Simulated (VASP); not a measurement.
All values below come from PBE GGA + U (Dudarev), VASP's PBE PAW potentials (set 64) (plane waves; VASP).

A VASP calculation is set up with these files.

File KPOINTS:
```
Automatic mesh
0
Gamma
12 12 9
0 0 0
```

**POSCAR**
```
CoPt
1
    2.6900000000     0.0000000000     0.0000000000
    0.0000000000     2.6900000000     0.0000000000
    0.0000000000     0.0000000000     3.7000000000
Co Pt
1 1
Direct
  0.0000000000   0.0000000000   0.0000000000
  0.5000000000   0.5000000000   0.5000000000
```

INCAR:
```
# general
SYSTEM    = CoPt
PREC      = Accurate
ENCUT     = 400   # plane-wave cut-off (eV)
LREAL     = .FALSE.
LASPH     = .TRUE.   # aspherical one-centre terms

# electronic loop
EDIFF     = 1E-6
NELM      = 100   # most electronic steps
ALGO      = Normal
LMAXMIX   = 6   # l cut-off of mixed one-centre charges

# smearing
ISMEAR    = 1   # Methfessel-Paxton
SIGMA     = 0.1

# functional
GGA       = PE   # PBE

# spin
ISPIN     = 2
MAGMOM    = 2.0 0.0

# DFT+U
LDAU      = .TRUE.
LDAUTYPE  = 2   # Dudarev
LDAUL     = 2 -1
LDAUU     = 3.0 0
LDAUJ     = 0 0
LDAUPRINT = 1

# ions
ISIF      = 2

# output
LWAVE     = .FALSE.
LCHARG    = .FALSE.
LORBIT    = 10
```

POTCAR, in this order: Co Pt (PBE.64 set). Program: vasp_std.

Unless said otherwise, spin-orbit coupling is left out, though it shifts the bands of the heavy elements here.

Question: Estimate the energy per atom (σ→0), cell moment, pressure, band gap (on the k-mesh).

Answer: 
- energy per atom (σ→0): -5.621 eV/atom
- cell moment: 2.41 μB
- band gap (on the k-mesh): none (metal, semimetal or under 0.01 eV)
- pressure: 104.9 kbar

File OSZICAR:
```
...
DAV:  13    -0.112358387531E+02   -0.25184E-01   -0.55148E-02 10206   0.409E+00    0.409E-01
DAV:  14    -0.112415307583E+02   -0.56920E-02   -0.57920E-03 10392   0.121E+00    0.316E-01
DAV:  15    -0.112406576212E+02    0.87314E-03   -0.67462E-03 10128   0.179E+00    0.124E-01
DAV:  16    -0.112416097789E+02   -0.95216E-03   -0.26540E-03 10376   0.969E-01    0.685E-02
DAV:  17    -0.112416582696E+02   -0.48491E-04   -0.25121E-04 10154   0.399E-01    0.233E-02
DAV:  18    -0.112416621051E+02   -0.38355E-05   -0.20446E-05  9378   0.673E-02    0.156E-02
DAV:  19    -0.112416612969E+02    0.80813E-06   -0.37206E-06  7486   0.520E-02
   1 F= -.11241661E+02 E0= -.11241578E+02  d E =-.248425E-03  mag=     2.4125
```

The compound is CoPt in the L1_0 structure. The cell was not relaxed at this level. The run is one of a series of settings (LDAU = .TRUE., LDAUJ = 0 0, LDAUL = 2 -1, LDAUTYPE = 2, LDAUU = 3.0 0 against the base run), some of them coarse on purpose.
